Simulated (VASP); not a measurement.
Method: PBE GGA + U (Dudarev), VASP's PBE PAW potentials (set 64) (plane waves; VASP).

A VASP calculation is set up with these files.

**INCAR**
```
PREC = Accurate
LDAU = .TRUE.
SIGMA = 0.1   ! width (eV)
LCHARG = .FALSE.
LDAUU = 5.3 0
LWAVE = .FALSE.
ISMEAR = 1
SYSTEM = FeO
ISPIN = 2
ALGO = Normal
LREAL = .FALSE.   ! projection in real space or not
LDAUPRINT = 1
ISIF = 3
MAGMOM = 4.0 -4.0 0.0 0.0
LDAUJ = 0 0
LDAUTYPE = 2
NELM = 100
LMAXMIX = 4
LASPH = .TRUE.
GGA = PE   ! PBE
LORBIT = 10
IBRION = 2   ! conjugate gradients
NSW = 60   ! most ionic steps
EDIFFG = -0.02   ! ionic stop
EDIFF = 1E-6   ! SCF stop (eV)
ENCUT = 520   ! plane-wave cut-off (eV)
LDAUL = 2 -1
```

File POSCAR:
```
FeO
1.0
  4.4017488173   2.2737876504   2.2737876504
  2.2737876504   4.4017488173   2.2737876504
  2.2737876504   2.2737876504   4.4017488173
Fe O
2 2
Direct
  0.0000000000   0.0000000000   0.0000000000
  0.5000000000   0.5000000000   0.5000000000
  0.2500000000   0.2500000000   0.2500000000
  0.7500000000   0.7500000000   0.7500000000
```

File KPOINTS:
```
Regular mesh
0
Gamma
11 11 11
0 0 0
```

POTCAR, in this order: Fe O (PBE.64 set). Program: vasp_std.

The resulting files:

OUTCAR:
```
 ion  position               nearest neighbor table
   1  0.000  0.000  0.000-   4 2.17   3 2.17   4 2.17   4 2.17   3 2.17   3 2.17   2 3.11   2 3.11
                             2 3.11   2 3.11   2 3.11   2 3.11
   2  0.500  0.500  0.500-   3 2.17   4 2.17   3 2.17   3 2.17   4 2.17   4 2.17   1 3.11   1 3.11
                             1 3.11   1 3.11   1 3.11   1 3.11
   3  0.250  0.250  0.250-   1 2.17   2 2.17   1 2.17   1 2.17   2 2.17   2 2.17
   4  0.750  0.750  0.750-   2 2.17   1 2.17   2 2.17   2 2.17   1 2.17   1 2.17
  LATTYP: Found a trigonal (rhomboedric) cell.
 ALAT       =     5.4512029139
 COS(alpha) =     0.8476148314
 Subroutine PRICEL returns following result:
  LATTYP: Found a trigonal (rhomboedric) cell.
 ALAT       =     3.1133603495
 COS(alpha) =     0.5328368090
 Subroutine GETGRP returns: Found 12 space group operations
The static configuration has the point symmetry D_3d.
The dynamic configuration has the point symmetry D_3d.
The overall configuration has the point symmetry D_3d.
 Subroutine INISYM returns: Found 12 space group operations
 Subroutine IBZKPT returns following result:
 Found    146 irreducible k-points:

 Following reciprocal coordinates:
            Coordinates               Weight
  0.000000  0.000000  0.000000      1.000000
...
```

**OSZICAR**
```
       N       E                     dE             d eps       ncg     rms          rms(c)
DAV:   1     0.262356918831E+03    0.26236E+03   -0.14088E+04 10592   0.188E+03
DAV:   2     0.154421844835E+02   -0.24691E+03   -0.23983E+03 10542   0.401E+02
DAV:   3    -0.280947826151E+02   -0.43537E+02   -0.42188E+02 15100   0.179E+02
DAV:   4    -0.299513460023E+02   -0.18566E+01   -0.18296E+01 14384   0.397E+01
DAV:   5    -0.299974230054E+02   -0.46077E-01   -0.45649E-01 15024   0.527E+00    0.241E+01
DAV:   6    -0.247108834373E+02    0.52865E+01   -0.76772E+01 18704   0.134E+02    0.315E+01
DAV:   7    -0.247634394228E+02   -0.52556E-01   -0.62391E+00 13728   0.478E+01    0.161E+01
DAV:   8    -0.248384444409E+02   -0.75005E-01   -0.23614E+00 17754   0.194E+01    0.104E+01
DAV:   9    -0.249311318975E+02   -0.92687E-01   -0.53960E-01 17442   0.916E+00    0.124E+00
DAV:  10    -0.249715926413E+02   -0.40461E-01   -0.11346E-01 17862   0.734E+00    0.466E-01
DAV:  11    -0.249823713026E+02   -0.10779E-01   -0.21999E-02 16432   0.204E+00    0.320E-01
DAV:  12    -0.249867850908E+02   -0.44138E-02   -0.43589E-03 16334   0.136E+00    0.205E-01
DAV:  13    -0.249900458639E+02   -0.32608E-02   -0.73584E-03 16678   0.978E-01    0.106E-01
DAV:  14    -0.249904901806E+02   -0.44432E-03   -0.21650E-03 15828   0.498E-01    0.606E-02
DAV:  15    -0.249905332930E+02   -0.43112E-04   -0.12081E-04 13656   0.119E-01    0.314E-02
DAV:  16    -0.249905696172E+02   -0.36324E-04   -0.88973E-05 16152   0.932E-02    0.113E-02
DAV:  17    -0.249905708423E+02   -0.12251E-05   -0.64683E-06 13472   0.296E-02    0.469E-03
DAV:  18    -0.249905717190E+02   -0.87670E-06   -0.54434E-06 10812   0.343E-02
   1 F= -.24990572E+02 E0= -.24991493E+02  d E =-.249906E+02  mag=     0.0000
```

**OUTCAR**
```
------------------------ aborting loop because EDIFF is reached ----------------------------------------
  FORCE on cell =-STRESS in cart. coord.  units (eV):
  Direction    XX          YY          ZZ          XY          YZ          ZX
  --------------------------------------------------------------------------------------
  Total        0.0215570      0.0215570      0.0215570     -0.0763212     -0.0763212     -0.0763212
  in kB        0.8522788      0.8522788      0.8522788     -3.0174380     -3.0174380     -3.0174380
  external PRESSURE =       0.8522788 kB  Pullay stress =       0.0000000 kB
  volume of cell :       40.52
      direct lattice vectors                 reciprocal lattice vectors
     4.401748817  2.273787650  2.273787650     0.350535686 -0.119397702 -0.119397702
     2.273787650  4.401748817  2.273787650    -0.119397702  0.350535686 -0.119397702
     2.273787650  2.273787650  4.401748817    -0.119397702 -0.119397702  0.350535686
 POSITION                                       TOTAL-FORCE (eV/Angst)
 -----------------------------------------------------------------------------------
      0.00000      0.00000      0.00000        -0.000000     -0.000000     -0.000000
      4.47466      4.47466      4.47466         0.000000     -0.000000     -0.000000
      2.23733      2.23733      2.23733         0.000000      0.000000     -0.000000
      6.71199      6.71199      6.71199        -0.000000      0.000000      0.000000
 -----------------------------------------------------------------------------------
    total drift:                                0.000000     -0.000000     -0.000000
  FREE ENERGIE OF THE ION-ELECTRON SYSTEM (eV)
  ---------------------------------------------------
  free  energy   TOTEN  =       -24.9905717190 eV

  energy  without entropy=      -24.9933350644  energy(sigma->0) =      -24.99149283

 total charge

# of ion       s       p       d       tot
------------------------------------------
    1        0.289   0.356   6.112   6.758
    2        0.289   0.356   6.112   6.758
    3        1.554   3.456   0.000   5.010
    4        1.554   3.456   0.000   5.010
--------------------------------------------------
tot          3.684   7.625  12.225  23.534

 magnetization (x)

# of ion       s       p       d       tot
------------------------------------------
    1        0.011   0.008   3.763   3.782
    2       -0.011  -0.008  -3.763  -3.782
    3        0.000   0.000   0.000   0.000
    4        0.000   0.000   0.000   0.000
--------------------------------------------------
tot          0.000   0.000  -0.000  -0.000

 reached required accuracy - stopping structural energy minimisation
```
(Selected blocks of OUTCAR.)

**OUTCAR**
```
 val. band max:        6.0233076096   @ k =  -0.4545   0.4545   0.3636

 cond. band min:       6.0540835030   @ k =  -0.2727   0.4545   0.1818


 Fermi energy:         6.0429169201

 spin component 1

 k-point     1 :       0.0000    0.0000    0.0000
  band No.  band energies     occupation
      1     -14.1446      1.00000
      2     -13.0827      1.00000
      3      -2.6697      1.00000
      4      -1.3273      1.00000
      5      -1.3273      1.00000
      6       0.2708      1.00000
      7       0.2708      1.00000
      8       0.4123      1.00000
      9       2.5260      1.00000
     10       2.8761      1.00000
     11       2.8761      1.00000
     12       3.2102      1.00000
     13       3.2104      1.00000
     14       5.8423      1.00785
     15       5.8431      1.00804
     16       6.5035     -0.00000
     17       8.3325      0.00000
     18       9.4497      0.00000

 k-point     2 :       0.0909   -0.0000   -0.0000
  band No.  band energies     occupation
      1     -14.0674      1.00000
      2     -13.0723      1.00000
      3      -2.5370      1.00000
      4      -1.3536      1.00000
      5      -1.2934      1.00000
      6       0.1743      1.00000
      7       0.2423      1.00000
      8       0.4164      1.00000
      9       2.1676      1.00000
     10       2.4919      1.00000
     11       2.7960      1.00000
     12       3.2312      1.00000
     13       3.2849      1.00000
     14       5.8204      1.00361
     15       5.9212      1.03545
     16       7.0282     -0.00000
     17       8.3943      0.00000
     18       9.3362      0.00000

 k-point     3 :       0.1818    0.0000    0.0000
  band No.  band energies     occupation
      1     -13.8553      1.00000
      2     -13.0416      1.00000
      3      -2.2121      1.00000
      4      -1.3774      1.00000
      5      -1.2205      1.00000
      6      -0.2233      1.00000
      7       0.2049      1.00000
...
```

The compound is FeO in the rock salt, AFM-II order structure. It was relaxed first. The start is the result of an earlier pass. A gapless solution with U can be a metastable orbital state.
